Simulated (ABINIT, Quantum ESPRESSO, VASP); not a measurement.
Code comparison for NbH (Cmme, 4 atoms in the cell)

Self-consistent single point.

```yaml
crystal:
  lattice:
    - [1.85422, 2.40469, 0.00000]
    - [-1.85422, 2.40469, 0.00000]
    - [0.00000, 0.00000, 4.82729]
  atoms:
    - { symbol: Nb, position: [0.25000, 0.25000, 0.73116] }
    - { symbol: Nb, position: [0.75000, 0.75000, 0.26884] }
    - { symbol: H, position: [0.75000, 0.25000, 0.00000] }
    - { symbol: H, position: [0.25000, 0.75000, 0.00000] }
```

Shared settings, as Quantum ESPRESSO writes them: occupations = smearing; smearing = gaussian; degauss = 0.0099958 Ry; K_POINTS = automatic 3 3 2 0 0 0. Potentials and cutoffs stand in the table.

```
code                                                                                        model  pressure (GPa)  largest force (eV/Å)  cutoff
----------------  -------------------------------------------------------------------------------  --------------  --------------------  ------
Quantum ESPRESSO                              LDA (PZ), GBRV 1.5 ultrasoft (LDA) pseudopotentials          -11.59                 0.079   40 Ry
ABINIT            LDA (PW92), norm-conserving pseudopotentials (PseudoDojo nc-sr-04 LDA standard)          -11.37                 0.083   41 Ha
VASP                                                 LDA (PZ), VASP's LDA PAW potentials (set 64)          -13.33                 0.068  300 eV
```

On Quantum ESPRESSO's run: spin polarisation is off.

The spread over the programs that give each value: pressure within 1.96 GPa; largest force within 0.015 eV/Å.

The same LDA comes in different parametrisations, which differ slightly. In the pressure, VASP (by 1.74) lies more than 1 GPa from the median of the plane-wave programs.

On the base mesh (11 11 7 0 0 0) the same programs gave: ABINIT pressure -12.21 GPa; Quantum ESPRESSO pressure -12.44 GPa; VASP pressure -14.22 GPa.

The values differ from the base mesh's, so the mesh still matters here: the table compares the programs at equal settings.

VASP's run is marked for a possible Pulay error in its stress at this cutoff; no cutoff test was made.

The starting cell comes from a database of computed structures (which also holds hypothetical and non-ambient phases and stackings), without a prior relaxation at this level. Its lattice was rescaled by a random factor within 2.5 % of one.

Left out of this page: unnamed code, GPAW, FLEUR and SIESTA (not drawn, or without a comparable value).
